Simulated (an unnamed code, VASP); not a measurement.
**W20N (N/W(100)) in two plane-wave programs**

Wanted: the spread between two codes on one cell, functional and k mesh. Of the first pair: The cell is taken from a series of runs on this material, whose earlier steps may have relaxed, scaled, displaced or heated it; both programs get it as it stands.

Main program and level: unnamed code; plane waves, with VASP 6.6.1 beside it; PBE.

**1. Starting point**

The cell holds 21 atoms: 20 W and 1 N. Cell: a = 6.320 Å, b = 6.320 Å, c = 24.886 Å, α = 90.0°, β = 90.0°, γ = 90.0°. Vacuum lies along c.

**2. VASP: single point, PBE, pair 1**

With cell and atoms fixed, the geometry can't cause a difference; cores, projectors, grids and the points listed under the comparison can.

Lines of VASP's logs that name or quote its potential files are left out.

Contents of INCAR:

```
SYSTEM = W20N
PREC = Accurate
ENCUT = 520
EDIFF = 1E-06
NELM = 120
ISMEAR = -1
SIGMA = 0.1
LREAL = .FALSE.
ALGO = Normal
GGA = PE
NBANDS = 83
LASPH = .TRUE.
LORBIT = 11
LWAVE = .FALSE.
LCHARG = .FALSE.
ISIF = 2
LDIPOL = .TRUE.
IDIPOL = 3
DIPOL = 0.5 0.5 0.496
LVHAR = .TRUE.
GGA_COMPAT = .FALSE.
NELMDL = -8
KPAR = 4
```

Contents of POSCAR:

```
W20N
1.0
    6.3200000000      0.0000000000      0.0000000000
    0.0000000000      6.3200000000      0.0000000000
    0.0000000000      0.0000000000     24.8862673640
W N
20 1
Direct
    1.0000000000      1.0000000000      0.3616452346
    0.2500000000      0.2500000000      0.4251340647
    0.9970422968      0.9970422968      0.4888534736
    0.2500000000      0.2500000000      0.5486953812
    0.0118960875      0.0118960875      0.6140738824
    1.0000000000      0.5000000000      0.3616452346
    0.2500000000      0.7500000000      0.4251340647
    0.9970422968      0.5029577032      0.4888534736
    0.2500000000      0.7500000000      0.5553374259
    0.0118960875      0.4881039125      0.6140738824
    0.5000000000      1.0000000000      0.3616452346
    0.7500000000      0.2500000000      0.4251340647
    0.5029577032      0.9970422968      0.4888534736
    0.7500000000      0.2500000000      0.5553374259
    0.4881039125      0.0118960875      0.6140738824
    0.5000000000      0.5000000000      0.3616452346
    0.7500000000      0.7500000000      0.4251340647
    0.5029577032      0.5029577032      0.4888534736
    0.7500000000      0.7500000000      0.5560382002
    0.4881039125      0.4881039125      0.6140738824
    0.2500000000      0.2500000000      0.6360637442
```

Contents of KPOINTS:

```
Automatic mesh
0
Gamma
5 5 1
0 0 0
```

PAW data sets: W and N (PBE family, release 64).

Command:

```sh
> mpirun -np 4 vasp_std
```

Numbers of over 12 decimals in the logs are rounded to 6 here.

The log of the run:

```text
[banner, memory and clock lines left out]
running    4 mpi-ranks, on    1 nodes
 distrk:  each k-point on    1 cores,    4 groups
 distr:  one band on    1 cores,    1 groups

 POSCAR found type information on POSCAR W N
 POSCAR found :  2 types and      21 ions
|                                                                             |
|               ----> ADVICE to this user running VASP <----                  |
|                                                                             |
|     You have a (more or less) 'large supercell' and for larger cells it     |
|     might be more efficient to use real-space projection operators.         |
|     Therefore, try LREAL= Auto in the INCAR file.                           |
|     Mind: For very accurate calculation, you might also keep the            |
|     reciprocal projection scheme (i.e. LREAL=.FALSE.).                      |
|                                                                             |

 LDA part: xc-table for (Slater+PW92), standard interpolation
 POSCAR, INCAR and KPOINTS ok, starting setup
 FFT: planning ... GRIDC
 FFT: planning ... GRID_SOFT
 FFT: planning ... GRID
 WAVECAR not read
 entering main loop
       N       E                     dE             d eps       ncg     rms          rms(c)
DAV:   1     0.689520927748E+03    0.68952E+03   -0.44851E+04   996   0.117E+03
DAV:   2    -0.157065740330E+03   -0.84659E+03   -0.78901E+03  1392   0.254E+02
DAV:   3    -0.263466623397E+03   -0.10640E+03   -0.10223E+03  1189   0.886E+01
DAV:   4    -0.272117443908E+03   -0.86508E+01   -0.83852E+01  1648   0.211E+01
DAV:   5    -0.272415690333E+03   -0.29825E+00   -0.29284E+00  1469   0.418E+00
DAV:   6    -0.272436707679E+03   -0.21017E-01   -0.20753E-01  1704   0.822E-01
DAV:   7    -0.272437620726E+03   -0.91305E-03   -0.90421E-03  1504   0.171E-01
DAV:   8    -0.272437707834E+03   -0.87108E-04   -0.86403E-04  1704   0.330E-02    0.836E+01
DAV:   9    -0.270170791285E+03    0.22669E+01   -0.17202E+02  1568   0.297E+01    0.454E+01
DAV:  10    -0.589402265956E+03   -0.31923E+03   -0.26660E+03  1818   0.141E+02    0.515E+01
DAV:  11    -0.297329077968E+03    0.29207E+03   -0.14634E+03  1722   0.974E+01    0.409E+01
DAV:  12    -0.249698752548E+03    0.47630E+02   -0.39736E+02  1704   0.601E+01    0.175E+01
DAV:  13    -0.251435302561E+03   -0.17366E+01   -0.10096E+02  1640   0.234E+01    0.109E+01
DAV:  14    -0.251920218547E+03   -0.48492E+00   -0.11093E+01  1608   0.796E+00    0.808E+00
[...]
DAV:  33    -0.250876790496E+03   -0.93978E-05   -0.12680E-06   848   0.276E-03    0.484E-03
DAV:  34    -0.250876796280E+03   -0.57833E-05   -0.11576E-06   800   0.271E-03    0.311E-03
DAV:  35    -0.250876797468E+03   -0.11880E-05   -0.38280E-06   992   0.356E-03    0.366E-03
DAV:  36    -0.250876801512E+03   -0.40446E-05   -0.56230E-07   752   0.256E-03    0.300E-03
DAV:  37    -0.250876804189E+03   -0.26763E-05   -0.27763E-07   704   0.137E-03    0.244E-03
DAV:  38    -0.250876807921E+03   -0.37324E-05   -0.39287E-07   800   0.150E-03    0.158E-03
DAV:  39    -0.250876811821E+03   -0.38998E-05   -0.48830E-07   824   0.128E-03    0.165E-03
DAV:  40    -0.250876812363E+03   -0.54267E-06   -0.82522E-08   680   0.826E-04
   1 F= -.25087681E+03 E0= -.25054024E+03  d E =-.673141E+00
```

From OUTCAR (step 2):

```text
ion  position               nearest neighbor table
   1  0.000  0.000  0.362-   2 2.74   7 2.74  12 2.74  17 2.74   6 3.16  11 3.16   6 3.16  11 3.16
                             3 3.17
   2  0.250  0.250  0.425-   1 2.74   6 2.74  11 2.74  16 2.74   3 2.76  13 2.76   8 2.76  18 2.76
                             4 3.07  12 3.16   7 3.16   7 3.16  12 3.16
   3  0.997  0.997  0.489-   4 2.71  17 2.72  12 2.74   7 2.74   2 2.76  19 2.77   9 2.78  14 2.78
                             5 3.12  13 3.12   8 3.12   1 3.17  13 3.20   8 3.20
   4  0.250  0.250  0.549-  21 2.17  10 2.68  15 2.68  20 2.68   5 2.68   8 2.71  18 2.71   3 2.71
                            13 2.71   2 3.07   9 3.16  14 3.16   9 3.16  14 3.16
   5  0.012  0.012  0.614-  21 2.20  14 2.67   9 2.67   4 2.68  19 2.75  10 3.01  15 3.01   3 3.12
                            10 3.31  15 3.31
   6  0.000  0.500  0.362-   2 2.74   7 2.74  12 2.74  17 2.74  16 3.16   1 3.16   1 3.16  16 3.16
                             8 3.17
   7  0.250  0.750  0.425-   1 2.74   6 2.74  11 2.74  16 2.74   3 2.74  13 2.74   8 2.74  18 2.74
                            17 3.16   2 3.16   2 3.16  17 3.16   9 3.24
   8  0.997  0.503  0.489-   4 2.71  17 2.72  12 2.74   7 2.74   2 2.76  19 2.77   9 2.78  14 2.78
                            10 3.12  18 3.12   3 3.12   6 3.17  18 3.20   3 3.20
   9  0.250  0.750  0.555-   5 2.67  10 2.67  15 2.67  20 2.67  13 2.78   8 2.78  18 2.78   3 2.78
                            19 3.16  19 3.16   4 3.16   4 3.16   7 3.24
  10  0.012  0.488  0.614-  21 2.20  14 2.67   9 2.67   4 2.68  19 2.75  20 3.01   5 3.01   8 3.12
                             5 3.31  20 3.31
  11  0.500  0.000  0.362-   2 2.74   7 2.74  12 2.74  17 2.74  16 3.16   1 3.16  16 3.16   1 3.16
                            13 3.17
  12  0.750  0.250  0.425-   1 2.74   6 2.74  11 2.74  16 2.74   3 2.74  13 2.74   8 2.74  18 2.74
                            17 3.16   2 3.16  17 3.16   2 3.16  14 3.24
  13  0.503  0.997  0.489-   4 2.71  17 2.72  12 2.74   7 2.74   2 2.76  19 2.77   9 2.78  14 2.78
                            15 3.12  18 3.12   3 3.12  11 3.17  18 3.20   3 3.20
  14  0.750  0.250  0.555-   5 2.67  10 2.67  15 2.67  20 2.67  13 2.78   8 2.78  18 2.78   3 2.78
                            19 3.16  19 3.16   4 3.16   4 3.16  12 3.24
  15  0.488  0.012  0.614-  21 2.20  14 2.67   9 2.67   4 2.68  19 2.75  20 3.01   5 3.01  13 3.12
                             5 3.31  20 3.31
  16  0.500  0.500  0.362-   2 2.74   7 2.74  12 2.74  17 2.74   6 3.16  11 3.16  11 3.16   6 3.16
                            18 3.17
  17  0.750  0.750  0.425-   3 2.72   8 2.72  13 2.72  18 2.72  11 2.74   6 2.74  16 2.74   1 2.74
                            12 3.16   7 3.16  12 3.16   7 3.16  19 3.26
  18  0.503  0.503  0.489-   4 2.71  17 2.72  12 2.74   7 2.74   2 2.76  19 2.77   9 2.78  14 2.78
                            20 3.12   8 3.12  13 3.12  16 3.17  13 3.20   8 3.20
  19  0.750  0.750  0.556-   5 2.75  10 2.75  15 2.75  20 2.75  13 2.77   8 2.77  18 2.77   3 2.77
                            14 3.16   9 3.16  14 3.16   9 3.16  17 3.26
  20  0.488  0.488  0.614-  21 2.20  14 2.67   9 2.67   4 2.68  19 2.75  10 3.01  15 3.01  18 3.12
                            10 3.31  15 3.31
  21  0.250  0.250  0.636-   4 2.17   5 2.20  10 2.20  15 2.20  20 2.20

  LATTYP: Found a simple tetragonal cell.
 ALAT       =     6.3200000000
 C/A-ratio  =     3.9377005323

 Subroutine GETGRP returns: Found  8 space group operations
 (whereof  2 operations were pure point group operations)

The static configuration has the point symmetry C_1h.
 The point group associated with its full space group is C_4v.

 Found      6 irreducible k-points:

   k-points           NKPTS =      6   k-points in BZ     NKDIM =      6   number of bands    NBANDS=     83

   dimension x,y,z NGX =    48 NGY =   48 NGZ =  192
   dimension x,y,z NGXF=    96 NGYF=   96 NGZF=  384

   ENCUT  =  520.0 eV  38.22 Ry    6.18 a.u.  11.75 11.75 46.27*2*pi/ulx,y,z

   NELECT =     125.0000    total number of electrons

 k-points in reciprocal lattice and weights: Automatic mesh
   0.00000000  0.00000000  0.00000000       0.040
   0.20000000  0.00000000  0.00000000       0.160
   0.40000000  0.00000000  0.00000000       0.160
   0.20000000  0.20000000  0.00000000       0.160
   0.40000000  0.20000000  0.00000000       0.320
   0.40000000  0.40000000  0.00000000       0.160

 dipolmoment           0.000000      0.000000     -0.045732 electrons x Angstroem

 average (electrostatic) potential at core
       1 -45.9011       2 -45.7929       3 -46.0052       4 -45.8764       5 -46.1033
       6 -45.9011       7 -45.7757       8 -46.0052       9 -45.8023      10 -46.1033
      11 -45.9011      12 -45.7757      13 -46.0052      14 -45.8023      15 -46.1033
      16 -45.9011      17 -45.7864      18 -46.0052      19 -45.7145      20 -46.1033
      21 -70.2347

 E-fermi :  -0.2024

 k-point     1 :       0.0000    0.0000    0.0000
  band No.  band energies     occupation
    ...
     59      -0.4286      1.81140
     60      -0.3833      1.71848
     61      -0.1959      0.96734
     62      -0.1959      0.96734
     63      -0.1582      0.78244
     64      -0.0793      0.45199
     65       0.0935      0.09862
     66       0.0935      0.09862
     67       0.4555      0.00277
     68       0.6443      0.00042
    ...

 k-point     2 :       0.2000    0.0000    0.0000
  band No.  band energies     occupation
    ...
     58      -0.6498      1.97746
     59      -0.5277      1.92554
     60      -0.4038      1.76457
     61      -0.2871      1.39982
     62      -0.1565      0.77456
     63      -0.0817      0.46024
     64      -0.0523      0.36454
     65       0.1534      0.05542
     66       0.1617      0.05108
     67       0.3724      0.00636
    ...

 k-point     3 :       0.4000    0.0000    0.0000
  band No.  band energies     occupation
    ...
     58      -0.9035      1.99820
     59      -0.8241      1.99602
     60      -0.7526      1.99188
     61      -0.2653      1.30428
     62      -0.1589      0.78583
     63       0.0244      0.18764
     64       0.1698      0.04723
     65       0.1943      0.03715
     66       0.2317      0.02571
     67       0.3605      0.00715
    ...

  Total      -27.6998633    -27.6998633    -14.1806426      0.0000000     -0.0000000      0.0000000
  in kB      -44.6472064    -44.6472064    -22.8566498      0.0000000     -0.0000000      0.0000000
  external PRESSURE =     -37.3836875 kB  Pullay stress =       0.0000000 kB

  energy-cutoff  :      520.00
  volume of cell :      994.02
      direct lattice vectors                 reciprocal lattice vectors
     6.320000000  0.000000000  0.000000000     0.158227848  0.000000000  0.000000000
     0.000000000  6.320000000  0.000000000     0.000000000  0.158227848  0.000000000
     0.000000000  0.000000000 24.886267364     0.000000000  0.000000000  0.040182804

 POSITION                                       TOTAL-FORCE (eV/Angst)
 -----------------------------------------------------------------------------------
      0.00000      0.00000      9.00000         0.062077      0.062077      1.544510
      1.58000      1.58000     10.58000        -0.000000      0.000000     -1.401624
      6.30131      6.30131     12.16574         0.002284      0.002284     -0.018369
      1.58000      1.58000     13.65498        -0.000000      0.000000      0.016095
      0.07518      0.07518     15.28201         0.011697      0.011697     -0.267492
      0.00000      3.16000      9.00000         0.062077     -0.062077      1.544510
      1.58000      4.74000     10.58000        -0.000000      0.000000     -1.177703
      6.30131      3.17869     12.16574         0.002284     -0.002284     -0.018369
      1.58000      4.74000     13.82028        -0.000000      0.000000      0.119249
      0.07518      3.08482     15.28201         0.011697     -0.011697     -0.267492
      3.16000      0.00000      9.00000        -0.062077      0.062077      1.544510
      4.74000      1.58000     10.58000        -0.000000      0.000000     -1.177703
      3.17869      6.30131     12.16574        -0.002284      0.002284     -0.018369
      4.74000      1.58000     13.82028        -0.000000      0.000000      0.119249
      3.08482      0.07518     15.28201        -0.011697      0.011697     -0.267492
      3.16000      3.16000      9.00000        -0.062077     -0.062077      1.544510
      4.74000      4.74000     10.58000        -0.000000      0.000000     -1.553729
      3.17869      3.17869     12.16574        -0.002284     -0.002284     -0.018369
      4.74000      4.74000     13.83772        -0.000000      0.000000      0.009527
      3.08482      3.08482     15.28201        -0.011697     -0.011697     -0.267492
      1.58000      1.58000     15.82925        -0.000000      0.000000      0.012041
 -----------------------------------------------------------------------------------
    total drift:                                0.000000     -0.000000      0.000397

  FREE ENERGIE OF THE ION-ELECTRON SYSTEM (eV)
  ---------------------------------------------------
  free  energy   TOTEN  =      -250.8768123634 eV

  energy  without entropy=     -250.2036716320  energy(sigma->0) =     -250.54024200

 vacuum level on the upper side and lower side of the slab         3.857         4.064

 total charge
# of ion       s       p       d       tot
------------------------------------------
    1        0.635   0.390   3.979   5.004
    2        0.680   0.691   4.138   5.509
    3        0.673   0.697   4.147   5.516
    4        0.685   0.773   4.345   5.803
    5        0.628   0.504   4.066   5.199
    6        0.635   0.390   3.979   5.004
    7        0.682   0.682   4.158   5.523
    8        0.673   0.697   4.147   5.516
    9        0.691   0.704   4.181   5.576
   10        0.628   0.504   4.066   5.199
   11        0.635   0.390   3.979   5.004
   12        0.682   0.682   4.158   5.523
   13        0.673   0.697   4.147   5.516
   14        0.691   0.704   4.181   5.576
   15        0.628   0.504   4.066   5.199
   16        0.635   0.390   3.979   5.004
   17        0.688   0.688   4.175   5.551
   18        0.673   0.697   4.147   5.516
   19        0.681   0.663   4.144   5.488
   20        0.628   0.504   4.066   5.199
   21        1.256   2.377   0.000   3.633
--------------------------------------------------
tot         14.480  14.331  82.245 111.057

[... 3 further parts left out ...]
```

This run has no spin polarisation, so a moment on W, if there is one, isn't seen. Its electron count is odd, so without a moment it is a metal by construction.

(Part 1 of 2 ends here.)

[Lines on the potential files, build, host, timing and source positions are cut from VASP's logs without a mark.]

[Logs are printed without paths, hosts, clocks, repeated set-up lines and the standing remarks that a program may print on its own settings, such as how far it seeks lower states.]

[Hosts, paths, dates, database ids (printed as entryN), source tags and the programs' standing remarks are cut or masked in the printed files.]

[VASP runs that did not converge can be left out without a line of their own.]
